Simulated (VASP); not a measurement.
Calculation: r2SCAN meta-GGA, VASP's PBE PAW potentials (set 64) (plane waves; VASP 6.6.1).

The input files of a VASP run:

File POSCAR:
```
KLaS2
1.0
  2.1219735620   1.2251216369   7.2340931326
 -2.1219735620   1.2251216369   7.2340931326
  0.0000000000  -2.4502442535   7.2340931310
K La S
1 1 2
Cartesian
  0.0000000000  -0.0000004899  10.8511396981
  0.0000000000   0.0000000000   0.0000000000
  0.0000000000  -0.0000007215  15.9821116842
  0.0000000000  -0.0000002582   5.7201677120
```

**KPOINTS**
```
Automatic mesh
0
Gamma
6 6 6
0 0 0
```

### INCAR
```
SYSTEM = KLaS2
PREC = Accurate
ENCUT = 400
EDIFF = 1E-6
NELM = 100
ALGO = Normal
LREAL = .FALSE.
LASPH = .TRUE.
ISMEAR = 0
SIGMA = 0.05
METAGGA = R2SCAN
LMIXTAU = .TRUE.
LMAXMIX = 6
LWAVE = .FALSE.
LCHARG = .FALSE.
IBRION = 2
ISIF = 3
NSW = 60
EDIFFG = -0.02
```

POTCAR, in this order: K_sv La S (PBE.64 set). Program: vasp_std.

Output

OUTCAR:
```
 ion  position               nearest neighbor table
   1  0.500  0.500  0.500-   4 3.23   4 3.23   3 3.23   3 3.23   4 3.23   3 3.23
   2  0.000  0.000  0.000-   3 2.88   3 2.88   4 2.88   4 2.88   3 2.88   4 2.88
   3  0.736  0.736  0.736-   2 2.88   2 2.88   2 2.88   1 3.23   1 3.23   1 3.23
   4  0.264  0.264  0.264-   2 2.88   2 2.88   2 2.88   1 3.23   1 3.23   1 3.23
  LATTYP: Found a trigonal (rhomboedric) cell.
 ALAT       =     7.6377875248
 COS(alpha) =     0.8456257759
 Subroutine PRICEL returns:
 Original cell was already a primitive cell.
 Subroutine GETGRP returns: Found 12 space group operations
The static configuration has the point symmetry D_3d.
The dynamic configuration has the point symmetry D_3d.
 Subroutine INISYM returns: Found 12 space group operations
 Subroutine IBZKPT returns following result:
 Found     32 irreducible k-points:

 Following reciprocal coordinates:
            Coordinates               Weight
  0.000000  0.000000  0.000000      1.000000
  0.166667 -0.000000  0.000000      6.000000
  0.333333  0.000000  0.000000      6.000000
  0.500000  0.000000  0.000000      3.000000
  0.166667  0.166667  0.000000      6.000000
  0.333333  0.166667  0.000000     12.000000
  0.500000  0.166667 -0.000000     12.000000
 -0.333333  0.166667 -0.000000     12.000000
 -0.166667  0.166667  0.000000      6.000000
  0.333333  0.333333  0.000000      6.000000
  0.500000  0.333333 -0.000000     12.000000
 -0.333333  0.333333  0.000000      6.000000
  0.500000  0.500000  0.000000      3.000000
  0.166667  0.166667  0.166667      2.000000
  0.333333  0.166667  0.166667      6.000000
  0.500000  0.166667  0.166667      6.000000
 -0.333333  0.166667  0.166667      6.000000
 -0.166667  0.166667  0.166667      6.000000
  0.333333  0.333333  0.166667      6.000000
  0.500000  0.333333  0.166667     12.000000
 -0.333333  0.333333  0.166667     12.000000
 -0.166667  0.333333  0.166667     12.000000
  0.500000  0.500000  0.166667      6.000000
 -0.333333  0.500000  0.166667     12.000000
 -0.166667  0.500000  0.166667      6.000000
 -0.333333 -0.333333  0.166667      6.000000
  0.333333  0.333333  0.333333      2.000000
  0.500000  0.333333  0.333333      6.000000
 -0.333333  0.333333  0.333333      6.000000
  0.500000  0.500000  0.333333      6.000000
 -0.333333  0.500000  0.333333      6.000000
  0.500000  0.500000  0.500000      1.000000
   k-points           NKPTS =     32   k-points in BZ     NKDIM =     32   number of bands    NBANDS=     20
   number of dos      NEDOS =    301   number of ions     NIONS =      4
   total plane-waves  NPLWV = 125000
   dimension x,y,z NGX =    50 NGY =   50 NGZ =   50
   dimension x,y,z NGXF=   100 NGYF=  100 NGZF=  100
   ions per type =               1   1   2
   PREC   = accura    normal or accurate (medium, high low for compatibility)
   ISTART =      0    job   : 0-new  1-cont  2-samecut
   ICHARG =      2    charge: 1-file 2-atom 10-const
   ISPIN  =      1    spin polarized calculation?
   LNONCOLLINEAR =      F non collinear calculations
   LSORBIT =      F    spin-orbit coupling
   INIWAV =      1    electr: 0-lowe 1-rand  2-diag
   ENCUT  =  400.0 eV  29.40 Ry    5.42 a.u.  12.46 12.46 12.46*2*pi/ulx,y,z
   NELM   =    100;   NELMIN=  2; NELMDL= -5     # of ELM steps
   EDIFF  = 0.1E-05   stopping-criterion for ELM
   LREAL  =      F    real-space projection
   NLSPLINE    = F    spline interpolate recip. space projectors
   LMAXMIX     =    6 max onsite mixed and CHGCAR
   VOSKOWN=      0    Vosko Wilk Nusair interpolation
   EDIFFG = -.2E-01   stopping-criterion for IOM
   NSW    =     60    number of steps for IOM
   NBLOCK =      1;   KBLOCK =     60    inner block; outer block
   IBRION =      2    ionic relax: 0-MD 1-quasi-New 2-CG
...
```

**OSZICAR**
```
       N       E                     dE             d eps       ncg     rms          rms(c)
DAV:   1     0.280034394338E+03    0.28003E+03   -0.11069E+04  1280   0.156E+03
DAV:   2    -0.876329290334E+01   -0.28880E+03   -0.27776E+03  1792   0.330E+02
DAV:   3    -0.650094836558E+02   -0.56246E+02   -0.54747E+02  1972   0.180E+02
DAV:   4    -0.689515600426E+02   -0.39421E+01   -0.39245E+01  2248   0.423E+01
DAV:   5    -0.692456500672E+02   -0.29409E+00   -0.29378E+00  1980   0.106E+01    0.723E+00
DAV:   6    -0.640471466657E+02    0.51985E+01   -0.36038E+00  1864   0.159E+01    0.502E+00
DAV:   7    -0.593486984779E+02    0.46984E+01   -0.20189E+00  1916   0.138E+01    0.302E+00
DAV:   8    -0.602316634034E+02   -0.88296E+00   -0.12217E+00  1888   0.951E+00    0.260E+00
DAV:   9    -0.605554346658E+02   -0.32377E+00   -0.26882E-01  2096   0.435E+00    0.147E+00
DAV:  10    -0.603973146014E+02    0.15812E+00   -0.23831E-01  1636   0.423E+00    0.363E-01
DAV:  11    -0.605486876314E+02   -0.15137E+00   -0.18068E-01  1536   0.416E+00    0.247E-01
DAV:  12    -0.605635979591E+02   -0.14910E-01   -0.13421E-02  2464   0.105E+00    0.145E-01
DAV:  13    -0.605667382676E+02   -0.31403E-02   -0.71672E-03  1672   0.785E-01    0.900E-02
DAV:  14    -0.605683306204E+02   -0.15924E-02   -0.51799E-03  1592   0.589E-01    0.428E-02
DAV:  15    -0.605685539256E+02   -0.22331E-03   -0.15187E-03  2344   0.368E-01    0.410E-02
DAV:  16    -0.605687634306E+02   -0.20951E-03   -0.24880E-04  1896   0.148E-01    0.225E-02
DAV:  17    -0.605690347169E+02   -0.27129E-03   -0.27529E-03  1672   0.385E-01    0.512E-02
DAV:  18    -0.605686945404E+02    0.34018E-03   -0.24932E-03  1808   0.402E-01    0.312E-02
DAV:  19    -0.605687976866E+02   -0.10315E-03   -0.21233E-04  2360   0.969E-02    0.196E-02
DAV:  20    -0.605688046934E+02   -0.70069E-05   -0.40423E-05  2124   0.513E-02    0.196E-02
DAV:  21    -0.605687975491E+02    0.71443E-05   -0.15632E-05  2048   0.339E-02    0.264E-02
DAV:  22    -0.605687793364E+02    0.18213E-04   -0.23272E-05  1992   0.361E-02    0.366E-02
DAV:  23    -0.605687797416E+02   -0.40522E-06   -0.10545E-06  1392   0.867E-03
   1 F= -.60568780E+02 E0= -.60568780E+02  d E =-.605688E+02
       N       E                     dE             d eps       ncg     rms          rms(c)
DAV:   1    -0.608153048941E+02   -0.24653E+00   -0.94499E+00  1736   0.278E+01    0.340E+00
DAV:   2    -0.606319475180E+02    0.18336E+00   -0.66579E-01  2200   0.103E+01    0.154E+00
DAV:   3    -0.605733328514E+02    0.58615E-01   -0.24410E-01  1820   0.434E+00    0.733E-01
DAV:   4    -0.605801188902E+02   -0.67860E-02   -0.34369E-02  1940   0.175E+00    0.447E-01
DAV:   5    -0.605840012348E+02   -0.38823E-02   -0.99820E-03  2312   0.852E-01    0.155E-01
DAV:   6    -0.605841037282E+02   -0.10249E-03   -0.46316E-03  1920   0.616E-01    0.625E-02
DAV:   7    -0.605850295500E+02   -0.92582E-03   -0.30570E-03  1572   0.541E-01    0.435E-02
DAV:   8    -0.605857086482E+02   -0.67910E-03   -0.11198E-03  1528   0.351E-01    0.285E-02
DAV:   9    -0.605858773235E+02   -0.16868E-03   -0.28488E-04  2048   0.166E-01    0.130E-02
DAV:  10    -0.605859923087E+02   -0.11499E-03   -0.96536E-05  2260   0.761E-02    0.132E-02
DAV:  11    -0.605859733855E+02    0.18923E-04   -0.33274E-05  1876   0.606E-02    0.653E-03
DAV:  12    -0.605859874733E+02   -0.14088E-04   -0.17956E-05  1696   0.386E-02    0.480E-03
DAV:  13    -0.605859887627E+02   -0.12894E-05   -0.18553E-06  1144   0.174E-02    0.324E-03
DAV:  14    -0.605859885919E+02    0.17076E-06   -0.91995E-07   996   0.125E-02
   2 F= -.60585989E+02 E0= -.60585989E+02  d E =-.172089E-01
       N       E                     dE             d eps       ncg     rms          rms(c)
DAV:   1    -0.606140523780E+02   -0.28064E-01   -0.92256E-01  1756   0.878E+00    0.107E+00
DAV:   2    -0.605939441085E+02    0.20108E-01   -0.63095E-02  2240   0.320E+00    0.465E-01
DAV:   3    -0.605894734365E+02    0.44707E-02   -0.25363E-02  1816   0.146E+00    0.235E-01
DAV:   4    -0.605894231560E+02    0.50281E-04   -0.38121E-03  2008   0.600E-01    0.123E-01
DAV:   5    -0.605902133374E+02   -0.79018E-03   -0.13951E-03  2060   0.361E-01    0.447E-02
DAV:   6    -0.605904541507E+02   -0.24081E-03   -0.56035E-04  1956   0.211E-01    0.206E-02
DAV:   7    -0.605932045546E+02   -0.27504E-02   -0.27942E-02  1572   0.122E+00    0.146E-01
DAV:   8    -0.605903382085E+02    0.28663E-02   -0.24585E-02  1864   0.125E+00    0.284E-02
DAV:   9    -0.605917351029E+02   -0.13969E-02   -0.95124E-03  1652   0.809E-01    0.962E-02
DAV:  10    -0.605904825564E+02    0.12525E-02   -0.59201E-03  1772   0.640E-01    0.358E-02
DAV:  11    -0.605904964892E+02   -0.13933E-04   -0.17745E-03  2360   0.198E-01    0.113E-02
DAV:  12    -0.605905035381E+02   -0.70489E-05   -0.45152E-05  1700   0.380E-02    0.109E-02
DAV:  13    -0.605905039473E+02   -0.40915E-06   -0.57241E-06  1920   0.144E-02
   3 F= -.60590504E+02 E0= -.60590504E+02  d E =-.217242E-01
```

### OUTCAR
```
------------------------ aborting loop because EDIFF is reached ----------------------------------------
  FORCE on cell =-STRESS in cart. coord.  units (eV):
  Direction    XX          YY          ZZ          XY          YZ          ZX
  --------------------------------------------------------------------------------------
  Total       -0.0340829     -0.0340829      0.0624723      0.0000000     -0.0000000      0.0000000
  in kB       -0.4689412     -0.4689411      0.8595470      0.0000000     -0.0000000      0.0000000
  external PRESSURE =      -0.0261118 kB  Pullay stress =       0.0000000 kB
  volume of cell :      116.45
      direct lattice vectors                 reciprocal lattice vectors
     2.145509713  1.238710232  7.302592741     0.233044855  0.134548515  0.045645895
    -2.145509713  1.238710232  7.302592741    -0.233044855  0.134548515  0.045645895
     0.000000000 -2.477421464  7.302592741     0.000000000 -0.269097029  0.045645876
 POSITION                                       TOTAL-FORCE (eV/Angst)
 -----------------------------------------------------------------------------------
      0.00000     -0.00000     10.95389         0.000000      0.000000     -0.000000
      0.00000     -0.00000      0.00000        -0.000000      0.000000     -0.000000
      0.00000     -0.00000     16.14055        -0.000000      0.000000     -0.010649
      0.00000     -0.00000      5.76722         0.000000     -0.000000      0.010649
 -----------------------------------------------------------------------------------
    total drift:                               -0.000000     -0.000000     -0.000000
  FREE ENERGIE OF THE ION-ELECTRON SYSTEM (eV)
  ---------------------------------------------------
  free  energy   TOTEN  =       -60.5905039473 eV

  energy  without entropy=      -60.5905039473  energy(sigma->0) =      -60.59050395

 reached required accuracy - stopping structural energy minimisation
```
(Selected blocks of OUTCAR.)

**CONTCAR**
```
KLaS2
   1.00000000000000
     2.1455097134059367    1.2387102321140668    7.3025927408404918
    -2.1455097134059367    1.2387102321140668    7.3025927408404918
     0.0000000000000000   -2.4774214639665924    7.3025927407786533
  K               La              S
     1     1     2
Direct
     0.5000000000000000    0.5000000000000000    0.5000000000000000
     0.0000000000000000    0.0000000000000000    0.0000000000000000
     0.7367499145782608    0.7367499145782608    0.7367499145791633
     0.2632500854217392    0.2632500854217392    0.2632500854208367
```

Energy and stress use the plane-wave basis of the starting cell.

The structure comes from a computed database's KLaS2 entry (R-3m); how it stands against other phases isn't given here. This run relaxes it. Symmetry was kept, so distortions that lower it aren't found. The start is the result of an earlier pass.
